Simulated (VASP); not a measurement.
# ReS2 (P4/mmm) in VASP: notebook

The runs below take ReS2 through relaxation of cell and atoms, single point, with PBE.

Everything below comes from runs of VASP 6.6.1. Logs are shortened: lines on timing, memory, paths and dates and some standing lists are left out, and cuts for length are marked.

### 1 The cell of the first run

The structure is tetragonal, space group P4/mmm (No. 123). Conventional cell: a = 4.101 Å, b = 4.101 Å, c = 2.977 Å, α = 90.00°, β = 90.00°, γ = 90.00°. Within 3.3 Å of Re (site symmetry 4/mmm) lie 8 S at 2.53 Å and 2 Re at 2.98 Å. Within 3.3 Å of S (site symmetry mmm) lie 4 Re at 2.53 Å and 6 S at 2.90 to 2.98 Å.

### 2 Relaxation of cell and atoms, PBE (atoms taken out)

File INCAR:

```
SYSTEM = ReS2
PREC     = Accurate       ! precision mode
ENCUT    = 600            ! plane-wave cutoff, eV
EDIFF    = 1E-7           ! SCF threshold, eV
ISMEAR   = 0              ! smearing method
SIGMA    = 0.1            ! smearing width, eV
LREAL    = .FALSE.        ! projectors in reciprocal space
LASPH    = .TRUE.         ! aspherical terms in the spheres
NELM     = 100            ! most SCF steps
ALGO     = Normal         ! electronic algorithm
ISIF     = 3              ! what is computed and relaxed
LWAVE    = .FALSE.        ! write WAVECAR
LCHARG   = .FALSE.        ! write CHGCAR
GGA      = PE             ! functional
IBRION   = 2              ! ionic algorithm
NSW      = 100            ! ionic steps
EDIFFG   = -0.01          ! ionic threshold
```

File KPOINTS:

```
regular mesh
0
G
  12 12 16
  0 0 0
```

File POSCAR:

```
ReS2
1.0
    4.1005837885      0.0000000000      0.0000000000
    0.0000000000      4.1005837885      0.0000000000
    0.0000000000      0.0000000000      2.9766072202
Re S
1 2
Direct
    0.0000000000      0.0000000000      0.0000000000
    0.5000000000      0.0000000000      0.5000000000
    0.0000000000      0.5000000000      0.5000000000
```

Potentials or basis: VASP PAW PBE potentials, release 64 (Re, S).

The run is started by

```
$ cat potpaw_PBE.64/Re/POTCAR potpaw_PBE.64/S/POTCAR > POTCAR
$ mpirun -np 1 vasp_std > vasp.out
```

OUTCAR:

```text
SYSTEM = ReS2
   PREC = Accurate
   ENCUT = 600
   EDIFF = 1E-7
   ISMEAR = 0
   LREAL = .FALSE.
   LASPH = .TRUE.
   NELM = 100
   ISIF = 3
   GGA = PE
   IBRION = 2
   NSW = 100
   EDIFFG = -0.01

 ion  position               nearest neighbor table
   1  0.000  0.000  0.000-   2 2.53   3 2.53   2 2.53   3 2.53   3 2.53   3 2.53   2 2.53   2 2.53

   2  0.500  0.000  0.500-   1 2.53   1 2.53   1 2.53   1 2.53
   3  0.000  0.500  0.500-   1 2.53   1 2.53   1 2.53   1 2.53

  LATTYP: Found a simple tetragonal cell.
 ALAT       =     4.1005837885
 C/A-ratio  =     0.7258984022

  Lattice vectors:

 A1 = (   4.1005837885,   0.0000000000,   0.0000000000)
 A2 = (   0.0000000000,   4.1005837885,   0.0000000000)
 A3 = (   0.0000000000,   0.0000000000,   2.9766072202)

Analysis of symmetry for initial positions (statically):
=====================================================================
 Subroutine PRICEL returns:
 Original cell was already a primitive cell.

 Routine SETGRP: Setting up the symmetry group for a
 simple tetragonal supercell.

 Subroutine GETGRP returns: Found 16 space group operations
 (whereof 16 operations were pure point group operations)
 out of a pool of 16 trial point group operations.

The static configuration has the point symmetry D_4h.

Analysis of symmetry for dynamics (positions and initial velocities):
=====================================================================
 Subroutine PRICEL returns:
 Original cell was already a primitive cell.

 Routine SETGRP: Setting up the symmetry group for a
 simple tetragonal supercell.

 Subroutine GETGRP returns: Found 16 space group operations
 (whereof 16 operations were pure point group operations)
 out of a pool of 16 trial point group operations.

The dynamic configuration has the point symmetry D_4h.

 Subroutine INISYM returns: Found 16 space group operations
 (whereof 16 operations are pure point group operations),
 and found     1 'primitive' translations

----------------------------------------------------------------------------------------

                                     Primitive cell

  volume of cell :      50.0510

  direct lattice vectors                    reciprocal lattice vectors
     4.100583788  0.000000000  0.000000000     0.243867715  0.000000000  0.000000000
     0.000000000  4.100583788  0.000000000     0.000000000  0.243867715  0.000000000
     0.000000000  0.000000000  2.976607220     0.000000000  0.000000000  0.335952958

  length of vectors
     4.100583788  4.100583788  2.976607220     0.243867715  0.243867715  0.335952958

  position of ions in fractional coordinates (direct lattice)
     0.000000000  0.000000000  0.000000000
     0.500000000  0.000000000  0.500000000
     0.000000000  0.500000000  0.500000000

  ion indices of the primitive-cell ions
   primitive index   ion index
                 1           1
                 2           2
                 3           3

----------------------------------------------------------------------------------------

 KPOINTS: regular mesh

Automatic generation of k-mesh.
 Grid dimensions read from file:
 generate k-points for:   12   12   16

 Generating k-lattice:

  Cartesian coordinates                     Fractional coordinates (reciprocal lattice)
     0.020322310  0.000000000  0.000000000     0.083333333  0.000000000  0.000000000
     0.000000000  0.020322310  0.000000000     0.000000000  0.083333333  0.000000000
     0.000000000  0.000000000  0.020997060     0.000000000  0.000000000  0.062500000

  Length of vectors
     0.020322310  0.020322310  0.020997060

  Shift w.r.t. Gamma in fractional coordinates (k-lattice)
     0.000000000  0.000000000  0.000000000

 Subroutine IBZKPT returns following result:
 ===========================================

 Found    252 irreducible k-points:

 Following reciprocal coordinates:
            Coordinates               Weight
  0.000000  0.000000  0.000000      1.000000
  0.083333  0.000000  0.000000      4.000000
  0.166667  0.000000  0.000000      4.000000
  0.250000  0.000000  0.000000      4.000000
  0.333333  0.000000  0.000000      4.000000
  0.416667  0.000000  0.000000      4.000000
[... 16 lines left out ...]
  0.333333  0.333333  0.000000      4.000000
  0.416667  0.333333  0.000000      8.000000
 [... further k-points ...]
   k-points           NKPTS =    252   k-points in BZ     NKDIM =    252   number of bands    NBANDS=     13
   number of dos      NEDOS =    301   number of ions     NIONS =      3
   total plane-waves  NPLWV =  31104
   dimension x,y,z NGX =    36 NGY =   36 NGZ =   24
   dimension x,y,z NGXF=    72 NGYF=   72 NGZF=   48
   ions per type =               1   2
   NGX,Y,Z   is equivalent  to a cutoff of  14.60, 14.60, 13.40 a.u.
   NGXF,Y,Z  is equivalent  to a cutoff of  29.19, 29.19, 26.81 a.u.
 SYSTEM =  ReS2
   PREC   = accura    normal or accurate (medium, high low for compatibility)
   ISTART =      0    job   : 0-new  1-cont  2-samecut
   ICHARG =      2    charge: 1-file 2-atom 10-const
   ISPIN  =      1    spin polarized calculation?
   LNONCOLLINEAR =      F non collinear calculations
   LSORBIT =      F    spin-orbit coupling
   LASPH  =      T    aspherical Exc in radial PAW
   ENCUT  =  600.0 eV  44.10 Ry    6.64 a.u.   8.19  8.19  5.95*2*pi/ulx,y,z
   NELM   =    100;   NELMIN=  2; NELMDL= -5     # of ELM steps
   EDIFF  = 0.1E-06   stopping-criterion for ELM
   LREAL  =      F    real-space projection
   EDIFFG = -.1E-01   stopping-criterion for IOM
   NSW    =    100    number of steps for IOM
   IBRION =      2    ionic relax: 0-MD 1-quasi-New 2-CG
   NFREE  =      1    steps in history (QN), initial steepest desc. (CG)
   ISIF   =      3    stress and relaxation
   ISYM   =      2    0-nonsym 1-usesym 2-fastsym
   POTIM  = 0.5000    time-step for ionic-motion
   TEBEG  =    0.0;   TEEND  =   0.0 temperature during run
   PSTRESS=    0.0 pullay stress
   NELECT =      19.0000    total number of electrons
   NUPDOWN=      -1.0000    fix difference up-down
   EMIN   =  10.00;   EMAX   =-10.00  energy-range for DOS
   EFERMI =   0.00;   METHOD = LEGACY
   ISMEAR =     0;   SIGMA  =   0.10  broadening in eV -4-tet -1-fermi 0-gaus
   EFERMI_NEDOS =   21; number of points for ismear=-14 and -15
   IALGO  =     38    algorithm
   IMIX   =      4    mixing-type and parameters
     AMIX     =   0.40;   BMIX     =  1.00
     AMIX_MAG =   1.60;   BMIX_MAG =  1.00
  volume/ion in A,a.u.               =      16.68       112.59
  Fermi-wavevector in a.u.,A,eV,Ry     =   1.185373  2.240030 19.117673  1.405109
  Thomas-Fermi vector in A             =   2.321568
   LORBIT       =      0    0 simple, 1 ext, 2 COOP (PROOUT), +10 PAW based schemes
   GGA     = PE    functional components
   LHFCALC =     F    Hartree Fock is set to
   AEXX    =    0.0000 exact exchange contribution
   IVDW    =     0    specifies the selected vdW correction
   LEPSILON=     F    determine dielectric tensor
   LRPA    =     F    only Hartree local field effects (RPA)
 conjugate gradient relaxation of ions
 non-spin polarized calculation
 Gauss-broadening in eV      SIGMA  =   0.10
  energy-cutoff  :      600.00
  volume of cell :       50.05
 maximum number of plane-waves:      1696
 NGX is ok and might be reduce to    36
   NGX = 17   NGY = 17   NGZ = 11

--------------------------------------- Ionic step        1  -------------------------------------------

 number of electron      19.0000000 magnetization

 Free energy of the ion-electron system (eV)
  ---------------------------------------------------
  ext. energy  EPLUGINS =         0.00000000
  ---------------------------------------------------
  free energy    TOTEN  =       -18.86898169 eV

  energy without entropy =      -18.85201819  energy(sigma->0) =      -18.86049994

------------------------ aborting loop because EDIFF is reached ----------------------------------------

  FORCE on cell =-STRESS in cart. coord.  units (eV):
  Direction    XX          YY          ZZ          XY          YZ          ZX
  --------------------------------------------------------------------------------------
  -------------------------------------------------------------------------------------
  Total        0.0683871      0.0683871     -0.8797768      0.0000000     -0.0000000      0.0000000
  in kB        2.1891326      2.1891326    -28.1624348      0.0000000     -0.0000000      0.0000000
  external PRESSURE =      -7.9280565 kB  Pullay stress =       0.0000000 kB
[... 133 lines left out ...]
  energy  without entropy=      -18.8539391255  energy(sigma->0) =      -18.86394074

--------------------------------------- Ionic step        5  -------------------------------------------

 number of electron      19.0000002 magnetization

 Free energy of the ion-electron system (eV)
  ---------------------------------------------------
  ext. energy  EPLUGINS =         0.00000000
  ---------------------------------------------------
  free energy    TOTEN  =       -18.87398072 eV

  energy without entropy =      -18.85418221  energy(sigma->0) =      -18.86408147

 E-fermi :   7.0354     XC(G=0): -11.2973

 val. band max:        7.0343491915   @ k =   0.3333   0.2500   0.1875
 cond. band min:       7.0383601436   @ k =   0.5000   0.3333   0.0000
 fundamental gap:      0.0040109521
 Fermi energy:         7.0354187451

 k-point     1 :       0.0000    0.0000    0.0000
  band No.  band energies     occupation
      1      -9.0468      2.00000
      2      -6.0323      2.00000
      3       1.4020      2.00000
      4       1.4020      2.00000
      5       2.4091      2.00000
      6       5.2428      2.00000
      7       6.0628      2.00000
      8       6.2470      2.00000
      9       6.2470      2.00000
     10       6.3565      2.00000
     11       6.3565      2.00000
     12       7.6783      0.00000
     13       7.9058      0.00000
[... 353 lines left out ...]
 k-point    24 :       0.4167    0.3333    0.0000
  band No.  band energies     occupation
      1      -7.3445      2.00000
      2      -6.7922      2.00000
      3      -1.8917      2.00000
      4       0.4053      2.00000
      5       2.7714      2.00000
      6       4.1858      2.00000
      7       4.4100      2.00000
      8       4.5691      2.00000
      9       7.0230      1.13954
     10       8.0555      0.00000
     11      10.0929      0.00000
     12      10.8761      0.00000
     13      11.1178      0.00000

 [... further k-points ...]

------------------------ aborting loop because EDIFF is reached ----------------------------------------

  FORCE on cell =-STRESS in cart. coord.  units (eV):
  Direction    XX          YY          ZZ          XY          YZ          ZX
  --------------------------------------------------------------------------------------
  -------------------------------------------------------------------------------------
  Total       -0.0055860     -0.0055860     -0.0259845      0.0000000     -0.0000000      0.0000000
  in kB       -0.1792001     -0.1792001     -0.8335866      0.0000000     -0.0000000      0.0000000
  external PRESSURE =      -0.3973289 kB  Pullay stress =       0.0000000 kB
[... 18 lines left out ...]
  FREE ENERGIE OF THE ION-ELECTRON SYSTEM (eV)
  ---------------------------------------------------
  free  energy   TOTEN  =       -18.8739807220 eV

  energy  without entropy=      -18.8541822098  energy(sigma->0) =      -18.86408147

 reached required accuracy - stopping structural energy minimisation
```

It took 5.8 min on 1 thread of AMD EPYC 9R45 (Zen 5), shared host; peak memory 0.33 GiB.

What came out:

```
Free energy                           : -18.8740 eV
Relaxed volume                        : 16.65 Å³/atom
Relaxed cell                          : a = 4.118 Å, b = 4.118 Å, c = 2.945 Å, α = 90.00°, β = 90.00°, γ = 90.00°
Space group after relaxing (to 0.1 Å) : P4/mmm (No. 123)
Energy gained by relaxing             : 1.7 meV/atom
Ionic steps                           : 5
Pressure after relaxing               : 0.0 GPa
Band gap on the k mesh                : zero (an odd number of electrons rules out a gap without spin polarisation)
```

Step by step:
| step | energy change (eV) | largest force (eV/Å) | pressure (GPa) | volume (Å³) |
| --- | --- | --- | --- | --- |
| 1 | 0.0000 | 0.0000 | -0.79 | 50.05 |
| 2 | -0.0028 | 0.0000 | 1.48 | 49.45 |
| 3 | -0.0041 | 0.0000 | 0.65 | 49.67 |
| 4 | -0.0050 | 0.0000 | -0.18 | 50.00 |
| 5 | -0.0050 | 0.0000 | -0.04 | 49.94 |

Final structure:
```xyz
3
Lattice="4.1183 0.0000 0.0000 0.0000 4.1183 0.0000 0.0000 0.0000 2.9447" Properties=species:S:1:pos:R:3 pbc="T T T"
Re    0.0000    0.0000    0.0000
S     2.0592    0.0000    1.4723
S     0.0000    2.0592    1.4723
```

Caveat: the cell differs from its parent crystal (atoms taken out); spin-orbit coupling is left out, which moves the levels of the heavy elements; an odd number of electrons without spin polarisation forces a metal; a magnetic or distorted state may lie lower.

### 3 Single point, PBE, collinear spin (atoms taken out)

File INCAR:

```
PREC = Accurate
ENCUT = 520
EDIFF = 1E-6
ISMEAR = 0
SIGMA = 0.1
LREAL = False
LASPH = True
NELM = 150
ALGO = Normal
ISIF = 2
LWAVE = False
LCHARG = False
ISPIN = 2
MAGMOM = 1 0 0
LORBIT = 11
LMAXMIX = 4
GGA = PE
NBANDS = 20
```

File KPOINTS:

```
regular mesh
0
Gamma
  4 4 6
```

File POSCAR:

```
ReS2
1.0
    4.2031780100      0.0000000000      0.0000000000
    0.0000000000      4.2031780100      0.0000000000
    0.0000000000      0.0000000000      2.9720956800
Re S
1 2
Direct
    0.0000000000      0.0000000000      0.0000000000
    0.5000000000      0.0000000000      0.5000000000
    0.0000000000      0.5000000000      0.5000000000
```

Potentials or basis: VASP PAW PBE potentials, release 64 (Re, S).

The run is started by

```
$ cat potpaw_PBE.64/Re/POTCAR potpaw_PBE.64/S/POTCAR > POTCAR
$ mpirun -np 1 vasp_std > vasp.out
```

It took 27 s on 1 thread of AMD EPYC 9R45 (Zen 5), shared host; peak memory 0.17 GiB.

Results (log left out):

```
Free energy                                           : -18.6489 eV
Pressure                                              : -5.4 GPa
Net moment                                            : 0.44 μB per cell
Site moments                                          : Re +0.30; S +0.03 μB
Valence electrons inside the program's atomic spheres : Re 5.63; S 3.61
```

Stress tensor (GPa, compression positive):
```
-6.50  0.00  0.00
 0.00 -6.50  0.00
 0.00  0.00 -3.10
```

Levels at points of the mesh, in eV from the Fermi level:
Spin up:
```csv
k point,band 6,band 7,band 8,band 9,band 10,band 11,band 12,band 13,band 14,band 15
"(0.00, 0.00, 0.00)",-1.83,-0.87,-0.79,-0.79,-0.78,-0.78,0.57,0.60,2.60,5.81
"(0.50, 0.00, 0.00)",-3.08,-2.83,-2.79,-0.75,-0.18,1.13,1.25,3.68,6.70,7.49
"(0.50, 0.50, 0.00)",-2.74,-2.74,-2.32,0.63,0.89,3.70,3.70,4.72,7.00,7.00
"(0.00, 0.00, 0.50)",-6.32,-0.84,-0.58,-0.58,2.25,3.71,4.04,4.48,4.48,5.02
"(0.50, 0.00, 0.50)",-3.38,-1.98,-1.92,-1.52,-1.32,-0.29,2.42,4.99,5.79,6.02
"(0.50, 0.50, 0.50)",-4.51,-2.04,-1.54,-1.41,-0.53,-0.53,-0.14,1.36,3.29,6.35
```
Spin down:
```csv
k point,band 7,band 8,band 9,band 10,band 11,band 12
"(0.00, 0.00, 0.00)",-0.83,-0.69,-0.69,-0.58,-0.58,0.64
"(0.50, 0.00, 0.00)",-2.69,-2.66,-0.54,-0.14,1.35,1.42
"(0.50, 0.50, 0.00)",-2.61,-2.16,0.75,1.13,3.83,3.83
"(0.00, 0.00, 0.50)",-0.58,-0.45,-0.45,2.42,3.84,4.13
"(0.50, 0.00, 0.50)",-1.87,-1.80,-1.37,-1.08,-0.09,2.59
"(0.50, 0.50, 0.50)",-1.84,-1.38,-1.26,-0.33,-0.33,-0.12
```

Caveat: the k points lie up to 0.37 Å⁻¹ apart; the cell differs from its parent crystal (atoms taken out); a moment this small can come from the mesh or the smearing; spin-orbit coupling is left out, which moves the levels of the heavy elements.

(Part 1 of 2 ends here.)
